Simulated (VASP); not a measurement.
# PbC2 (I4/mmm) in VASP: notebook

Runs on PbC2. Level: LDA. Tasks: single point, relaxation of cell and atoms.

Program: VASP 6.6.1. These are calculated values, not measurements. Logs are shortened: lines on timing, memory, paths and dates and some standing lists are left out, and cuts for length are marked.

### 1 The crystal as given

Symmetry: I4/mmm, No. 139, tetragonal system. Conventional cell: a = 3.999 Å, b = 3.999 Å, c = 6.615 Å, α = 90.00°, β = 90.00°, γ = 90.00°. Pb (site symmetry 4/mmm) is surrounded by 10 C at 2.68 to 2.90 Å. C (site symmetry 4mm) is surrounded by 1 C at 1.26 Å.

The cell comes from a database or a generator and needn't be the stable form of this composition.

### 2 Single point, LDA

Input file INCAR:

```
SYSTEM = PbC2
PREC = Accurate ; ENCUT = 520
EDIFF = 1E-6 ; ISMEAR = 0
SIGMA = 0.02 ; LREAL = .FALSE.
LASPH = .TRUE. ; NELM = 60
ALGO = Normal ; ISIF = 2
LWAVE = .FALSE. ; LCHARG = .FALSE.
GGA = CA ; NBANDS = 18
```

Input file KPOINTS:

```
Automatic mesh
0
G
  10 10 10
  0 0 0
```

Input file POSCAR:

```
PbC2
1.0
   -1.9994863304      1.9994863304      3.3076665494
    1.9994863304     -1.9994863304      3.3076665494
    1.9994863304      1.9994863304     -3.3076665494
Pb C
1 2
Direct
    0.0000000000      0.0000000000      0.0000000000
    0.5952001761      0.5952001761      0.0000000000
    0.4047998239      0.4047998239      0.0000000000
```

Potentials or basis: VASP PAW LDA potentials, release 64 (Pb_d, C).

On the command line:

```
> cat potpaw_LDA.64/Pb_d/POTCAR potpaw_LDA.64/C/POTCAR > POTCAR
> mpirun -np 1 vasp_std > vasp.out
```

OUTCAR:

```text
SYSTEM = PbC2
   PREC = Accurate
   ENCUT = 520
   EDIFF = 1E-6
   ISMEAR = 0
   LREAL = .FALSE.
   LASPH = .TRUE.
   NELM = 60
   ISIF = 2
   GGA = CA

 ion  position               nearest neighbor table
   1  0.000  0.000  0.000-   2 2.68   3 2.68   2 2.90   3 2.90   2 2.90   2 2.90   2 2.90   3 2.90
                             3 2.90   3 2.90
   2  0.595  0.595  0.000-   3 1.26   1 2.68   1 2.90   1 2.90   1 2.90   1 2.90
   3  0.405  0.405  0.000-   2 1.26   1 2.68   1 2.90   1 2.90   1 2.90   1 2.90

  LATTYP: Found a body centered tetragonal cell.
 ALAT       =     3.9989726608
 C/A-ratio  =     1.6542581458

  Lattice vectors:

 A1 = (  -1.9994863304,   1.9994863304,   3.3076665494)
 A2 = (   1.9994863304,  -1.9994863304,   3.3076665494)
 A3 = (   1.9994863304,   1.9994863304,  -3.3076665494)

Analysis of symmetry for initial positions (statically):
=====================================================================
 Subroutine PRICEL returns:
 Original cell was already a primitive cell.

 Routine SETGRP: Setting up the symmetry group for a
 body centered tetragonal supercell.

 Subroutine GETGRP returns: Found 16 space group operations
 (whereof 16 operations were pure point group operations)
 out of a pool of 16 trial point group operations.

The static configuration has the point symmetry D_4h.

Analysis of symmetry for dynamics (positions and initial velocities):
=====================================================================
 Subroutine PRICEL returns:
 Original cell was already a primitive cell.

 Routine SETGRP: Setting up the symmetry group for a
 body centered tetragonal supercell.

 Subroutine GETGRP returns: Found 16 space group operations
 (whereof 16 operations were pure point group operations)
 out of a pool of 16 trial point group operations.

The dynamic configuration has the point symmetry D_4h.

 Subroutine INISYM returns: Found 16 space group operations
 (whereof 16 operations are pure point group operations),
 and found     1 'primitive' translations

----------------------------------------------------------------------------------------

                                     Primitive cell

  volume of cell :      52.8955

  direct lattice vectors                    reciprocal lattice vectors
    -1.999486330  1.999486330  3.307666549     0.000000000  0.250064225  0.151163968
     1.999486330 -1.999486330  3.307666549     0.250064225  0.000000000  0.151163968
     1.999486330  1.999486330 -3.307666549     0.250064225  0.250064225  0.000000000

  length of vectors
     4.351614548  4.351614548  4.351614548     0.292203118  0.292203118  0.353644219

  position of ions in fractional coordinates (direct lattice)
     0.000000000  0.000000000  0.000000000
     0.595200176  0.595200176  0.000000000
     0.404799824  0.404799824  0.000000000

  ion indices of the primitive-cell ions
   primitive index   ion index
                 1           1
                 2           2
                 3           3

----------------------------------------------------------------------------------------

 KPOINTS: Automatic mesh

Automatic generation of k-mesh.
 Grid dimensions read from file:
 generate k-points for:   10   10   10

 Generating k-lattice:

  Cartesian coordinates                     Fractional coordinates (reciprocal lattice)
     0.000000000  0.025006423  0.015116397     0.100000000 -0.000000000  0.000000000
     0.025006423  0.000000000  0.015116397    -0.000000000  0.100000000  0.000000000
     0.025006423  0.025006423  0.000000000     0.000000000  0.000000000  0.100000000

  Length of vectors
     0.029220312  0.029220312  0.035364422

  Shift w.r.t. Gamma in fractional coordinates (k-lattice)
     0.000000000  0.000000000  0.000000000

 Subroutine IBZKPT returns following result:
 ===========================================

 Found    102 irreducible k-points:

 Following reciprocal coordinates:
            Coordinates               Weight
  0.000000  0.000000  0.000000      1.000000
  0.100000  0.000000 -0.000000      8.000000
  0.200000  0.000000 -0.000000      8.000000
  0.300000  0.000000 -0.000000      8.000000
  0.400000  0.000000  0.000000      8.000000
  0.500000  0.000000 -0.000000      4.000000
[... 16 lines left out ...]
  0.300000  0.300000 -0.000000      8.000000
  0.400000  0.300000 -0.000000     16.000000
 [... further k-points ...]
   k-points           NKPTS =    102   k-points in BZ     NKDIM =    102   number of bands    NBANDS=     18
   number of dos      NEDOS =    301   number of ions     NIONS =      3
   total plane-waves  NPLWV =  32768
   dimension x,y,z NGX =    32 NGY =   32 NGZ =   32
   dimension x,y,z NGXF=    64 NGYF=   64 NGZF=   64
   ions per type =               1   2
   NGX,Y,Z   is equivalent  to a cutoff of  12.23, 12.23, 12.23 a.u.
   NGXF,Y,Z  is equivalent  to a cutoff of  24.45, 24.45, 24.45 a.u.
 SYSTEM =  PbC2
   PREC   = accura    normal or accurate (medium, high low for compatibility)
   ISTART =      0    job   : 0-new  1-cont  2-samecut
   ICHARG =      2    charge: 1-file 2-atom 10-const
   ISPIN  =      1    spin polarized calculation?
   LNONCOLLINEAR =      F non collinear calculations
   LSORBIT =      F    spin-orbit coupling
   LASPH  =      T    aspherical Exc in radial PAW
   ENCUT  =  520.0 eV  38.22 Ry    6.18 a.u.   8.09  8.09  8.09*2*pi/ulx,y,z
   NELM   =     60;   NELMIN=  2; NELMDL= -5     # of ELM steps
   EDIFF  = 0.1E-05   stopping-criterion for ELM
   LREAL  =      F    real-space projection
   EDIFFG = 0.1E-04   stopping-criterion for IOM
   NSW    =      0    number of steps for IOM
   IBRION =     -1    ionic relax: 0-MD 1-quasi-New 2-CG
   NFREE  =      0    steps in history (QN), initial steepest desc. (CG)
   ISIF   =      2    stress and relaxation
   ISYM   =      2    0-nonsym 1-usesym 2-fastsym
   POTIM  = 0.5000    time-step for ionic-motion
   TEBEG  =    0.0;   TEEND  =   0.0 temperature during run
   PSTRESS=    0.0 pullay stress
   NELECT =      22.0000    total number of electrons
   NUPDOWN=      -1.0000    fix difference up-down
   EMIN   =  10.00;   EMAX   =-10.00  energy-range for DOS
   EFERMI =   0.00;   METHOD = LEGACY
   ISMEAR =     0;   SIGMA  =   0.02  broadening in eV -4-tet -1-fermi 0-gaus
   EFERMI_NEDOS =   21; number of points for ismear=-14 and -15
   IALGO  =     38    algorithm
   IMIX   =      4    mixing-type and parameters
     AMIX     =   0.40;   BMIX     =  1.00
     AMIX_MAG =   1.60;   BMIX_MAG =  1.00
  volume/ion in A,a.u.               =      17.63       118.99
  Fermi-wavevector in a.u.,A,eV,Ry     =   1.222014  2.309272 20.317829  1.493318
  Thomas-Fermi vector in A             =   2.357176
   LORBIT       =      0    0 simple, 1 ext, 2 COOP (PROOUT), +10 PAW based schemes
   GGA     = CA    functional components
   LHFCALC =     F    Hartree Fock is set to
   AEXX    =    0.0000 exact exchange contribution
   IVDW    =     0    specifies the selected vdW correction
   LEPSILON=     F    determine dielectric tensor
   LRPA    =     F    only Hartree local field effects (RPA)
 non-spin polarized calculation
 Gauss-broadening in eV      SIGMA  =   0.02
  energy-cutoff  :      520.00
  volume of cell :       52.90
 maximum number of plane-waves:      1455
   NGX = 17   NGY = 17   NGZ = 17

 number of electron      22.0000000 magnetization

 Free energy of the ion-electron system (eV)
  ---------------------------------------------------
  ext. energy  EPLUGINS =         0.00000000
  ---------------------------------------------------
  free energy    TOTEN  =       -20.32068174 eV

  energy without entropy =      -20.32068174  energy(sigma->0) =      -20.32068174

 E-fermi :   4.6462     XC(G=0): -10.2137

 val. band max:        4.5009607222   @ k =  -0.1000   0.1000   0.1000
 cond. band min:       6.0769970092   @ k =   0.5000   0.0000  -0.0000
 fundamental gap:      1.5760362870
 Fermi energy:         4.6461792288

 k-point     1 :       0.0000    0.0000    0.0000
  band No.  band energies     occupation
      1     -11.9282      2.00000
      2     -11.8601      2.00000
      3     -11.8280      2.00000
      4     -11.8052      2.00000
      5     -11.8052      2.00000
      6      -9.9795      2.00000
[... 10 lines left out ...]
     17      12.4170      0.00000
     18      13.2166      0.00000

 k-point     2 :       0.1000    0.0000   -0.0000
  band No.  band energies     occupation
      1     -11.9238      2.00000
      2     -11.8641      2.00000
      3     -11.8245      2.00000
      4     -11.8057      2.00000
      5     -11.8027      2.00000
      6      -9.9298      2.00000
[... 10 lines left out ...]
     17      12.5402      0.00000
     18      13.8489      0.00000

 k-point     3 :       0.2000    0.0000   -0.0000
  band No.  band energies     occupation
      1     -11.9135      2.00000
      2     -11.8747      2.00000
      3     -11.8195      2.00000
      4     -11.8020      2.00000
      5     -11.7959      2.00000
      6      -9.7926      2.00000
[... 10 lines left out ...]
     17      12.8869      0.00000
     18      15.0675      0.00000

 k-point     4 :       0.3000    0.0000   -0.0000
  band No.  band energies     occupation
      1     -11.9034      2.00000
      2     -11.8883      2.00000
      3     -11.8224      2.00000
      4     -11.7871      2.00000
      5     -11.7865      2.00000
      6      -9.6067      2.00000
[... 10 lines left out ...]
     17      13.3804      0.00000
     18      15.9785      0.00000

 k-point     5 :       0.4000    0.0000    0.0000
  band No.  band energies     occupation
      1     -11.8993      2.00000
      2     -11.8970      2.00000
      3     -11.8269      2.00000
      4     -11.7798      2.00000
      5     -11.7707      2.00000
      6      -9.4401      2.00000
[... 10 lines left out ...]
     17      13.5538      0.00000
     18      16.2104      0.00000

 k-point     6 :       0.5000    0.0000   -0.0000
  band No.  band energies     occupation
      1     -11.9035      2.00000
      2     -11.8949      2.00000
      3     -11.8289      2.00000
      4     -11.7770      2.00000
      5     -11.7643      2.00000
      6      -9.3719      2.00000
[... 10 lines left out ...]
     17      13.2632      0.00000
     18      16.8772      0.00000

 k-point     7 :       0.1000    0.1000   -0.0000
  band No.  band energies     occupation
      1     -11.9195      2.00000
      2     -11.8701      2.00000
      3     -11.8264      2.00000
      4     -11.8041      2.00000
      5     -11.7983      2.00000
      6      -9.8518      2.00000
[... 10 lines left out ...]
     17      12.5734      0.00000
     18      14.7525      0.00000

 k-point     8 :       0.2000    0.1000   -0.0000
  band No.  band energies     occupation
      1     -11.9087      2.00000
      2     -11.8857      2.00000
      3     -11.8234      2.00000
      4     -11.8008      2.00000
      5     -11.7909      2.00000
      6      -9.6937      2.00000
[... 10 lines left out ...]
     17      12.9956      0.00000
     18      15.8793      0.00000
[... 229 lines left out ...]
     17      14.5959      0.00000
     18      16.6120      0.00000

 k-point    20 :      -0.4000    0.2000   -0.0000
  band No.  band energies     occupation
      1     -11.9698      2.00000
      2     -11.8675      2.00000
      3     -11.8224      2.00000
      4     -11.7898      2.00000
      5     -11.7687      2.00000
      6      -9.3175      2.00000
[... 10 lines left out ...]
     17      15.0331      0.00000
     18      16.4566      0.00000

 k-point    21 :      -0.3000    0.2000    0.0000
  band No.  band energies     occupation
      1     -11.9453      2.00000
      2     -11.8764      2.00000
      3     -11.8210      2.00000
      4     -11.7927      2.00000
      5     -11.7793      2.00000
      6      -9.5027      2.00000
[... 10 lines left out ...]
     17      15.2688      0.00000
     18      16.2017      0.00000

 k-point    22 :      -0.2000    0.2000    0.0000
  band No.  band energies     occupation
      1     -11.9133      2.00000
      2     -11.8913      2.00000
      3     -11.8170      2.00000
      4     -11.7952      2.00000
      5     -11.7929      2.00000
      6      -9.6798      2.00000
[... 10 lines left out ...]
     17      14.8926      0.00000
     18      15.2461      0.00000

 k-point    23 :       0.3000    0.3000   -0.0000
  band No.  band energies     occupation
      1     -11.9934      2.00000
      2     -11.8607      2.00000
      3     -11.8129      2.00000
      4     -11.7890      2.00000
      5     -11.7845      2.00000
      6      -9.1600      2.00000
[... 10 lines left out ...]
     17      15.4688      0.00000
     18      15.4777      0.00000

 k-point    24 :       0.4000    0.3000   -0.0000
  band No.  band energies     occupation
      1     -12.0299      2.00000
      2     -11.8466      2.00000
      3     -11.8187      2.00000
      4     -11.7853      2.00000
      5     -11.7746      2.00000
      6      -9.0486      2.00000
[... 10 lines left out ...]
     17      15.5847      0.00000
     18      16.3744      0.00000

 [... further k-points ...]
[... 5 lines left out ...]
  --------------------------------------------------------------------------------------
  -------------------------------------------------------------------------------------
  Total        0.0422741      0.0422741      0.1491263      0.0000000      0.0000000      0.0000000
  in kB        1.2804616      1.2804616      4.5169607      0.0000000      0.0000000      0.0000000
  external PRESSURE =       2.3592946 kB  Pullay stress =       0.0000000 kB

 VOLUME and BASIS-vectors are now :
 -----------------------------------------------------------------------------
  energy-cutoff  :      520.00
  volume of cell :       52.90
      direct lattice vectors                 reciprocal lattice vectors
    -1.999486330  1.999486330  3.307666549     0.000000000  0.250064225  0.151163968
     1.999486330 -1.999486330  3.307666549     0.250064225  0.000000000  0.151163968
     1.999486330  1.999486330 -3.307666549     0.250064225  0.250064225  0.000000000

 POSITION                                       TOTAL-FORCE (eV/Angst)
 -----------------------------------------------------------------------------------
      0.00000      0.00000      0.00000        -0.000000     -0.000000     -0.000000
      0.00000      0.00000      3.93745         0.000000      0.000000      0.085517
      0.00000      0.00000      2.67789         0.000000      0.000000     -0.085517
 -----------------------------------------------------------------------------------
    total drift:                               -0.000000     -0.000000     -0.000000

  FREE ENERGIE OF THE ION-ELECTRON SYSTEM (eV)
  ---------------------------------------------------
  free  energy   TOTEN  =       -20.3206817366 eV

  energy  without entropy=      -20.3206817366  energy(sigma->0) =      -20.32068174
```

Wall time 60 s (1 thread of Intel Xeon Platinum 8488C (Sapphire Rapids), shared host); peak memory 0.21 GiB.

Results:

```yaml
Free_energy: -20.3207 eV
Pressure: 0.2 GPa
Largest_force: 0.086 eV/Å
Band_gap_on_the_k_mesh: 1.58 eV, indirect (least direct gap 2.23 eV)
```

Forces on the atoms (eV/Å):
```
Pb   0.000  0.000  0.000
C    0.000  0.000  0.086
C    0.000  0.000 -0.086
```

Levels at points of the mesh, in eV from the valence-band top:
| k point | band 8 | band 9 | band 10 | band 11 | band 12 | band 13 | band 14 | band 15 |
| --- | --- | --- | --- | --- | --- | --- | --- | --- |
| (0.00, 0.00, 0.00) | -3.86 | -2.93 | -2.93 | -0.15 | 3.45 | 3.45 | 3.62 | 5.65 |
| (0.50, 0.00, 0.00) | -3.66 | -3.57 | -2.55 | -0.83 | 1.58 | 2.71 | 2.92 | 5.49 |
| (0.50, 0.50, 0.00) | -5.38 | -5.03 | -4.09 | -0.65 | 1.61 | 4.88 | 4.88 | 4.91 |
| (0.50, 0.50, 0.50) | -6.83 | -3.79 | -3.79 | -0.89 | 5.33 | 5.55 | 5.58 | 5.58 |

Caveat: the standard files for N, O and F lose accuracy on very short bonds; spin-orbit coupling is left out, which as a rule narrows the gap of such compounds by several tenths of an eV. LDA gaps usually lie below the measured ones, often by a third to a half.

(Part 1 of 2 ends here.)
